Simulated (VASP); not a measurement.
Set up this calculation in VASP 6.6.1, as the native input.

```
Task                   : relaxation of cell and atoms
Functional             : PBE
Potentials or basis    : VASP PAW PBE potentials, release 64 (F)
Cutoff                 : 600 eV
k mesh                 : 9 × 9 × 13
Occupations            : fermi-dirac, width 0.08 eV
Spin                   : no spin polarisation
Target pressure        : 23 GPa
Dipole correction      : no
Further INCAR settings : ALGO = Normal; EDIFF = 1e-06; IBRION = 2; EDIFFG = -0.005; NSW = 60; ISIF = 3
Target pressure        : 23 GPa
```

The structure of F lies in POSCAR:

```
F
1.0
    3.5499625660      0.0000000000      0.0000000000
   -1.7749812830      3.0743577647      0.0000000000
    0.0000000000      0.0000000000      2.2009767909
F
3
Direct
    0.0000000000      0.0000000000      0.0000000000
    0.3333333333      0.6666666667      0.5000000000
    0.6666666667      0.3333333333      0.5000000000
```

These files were run (other wordings do the same):

INCAR

```
ALGO = Normal ; EDIFF = 1E-6
EDIFFG = -0.005 ; ENCUT = 600
GGA = PE ; IBRION = 2
ISIF = 3 ; ISMEAR = -1
LASPH = True ; LCHARG = False
LREAL = False ; LWAVE = False
NELM = 100 ; NSW = 60
PREC = Accurate ; PSTRESS = 230.0
SIGMA = 0.08
```

KPOINTS

```
k-points
0
Gamma
  9 9 13
```

Potentials or basis: VASP PAW PBE potentials, release 64 (F).

The run is started by

```sh
$ cat potpaw_PBE.64/F/POTCAR > POTCAR
$ mpirun -np 1 vasp_std > vasp.out
```

Results of the run:

```yaml
Relaxed_volume: 8.32 Å³/atom
Relaxed_cell: a = 4.142 Å, b = 4.142 Å, c = 1.681 Å, α = 90.00°, β = 90.00°, γ = 120.00°
Space_group_after_relaxing_to_0.05_Å: P6/mmm (No. 191)
Energy_change_on_relaxing_the_enthalpy_is_what_falls: -540.2 meV/atom
Ionic_steps: 36
Pressure_after_relaxing: 23.0 GPa
Band_gap_on_the_k_mesh: none (metal or under the smearing width)
```

Caveat: the cell is relaxed towards a set pressure, so the enthalpy falls and the energy may rise; an odd number of electrons without spin polarisation forces a metal; a magnetic or distorted state may lie lower.

It took 7.4 min on 1 thread of AMD EPYC 9R45 96-Core Processor (Zen 5) (shared host), peak memory 0.12 GiB.
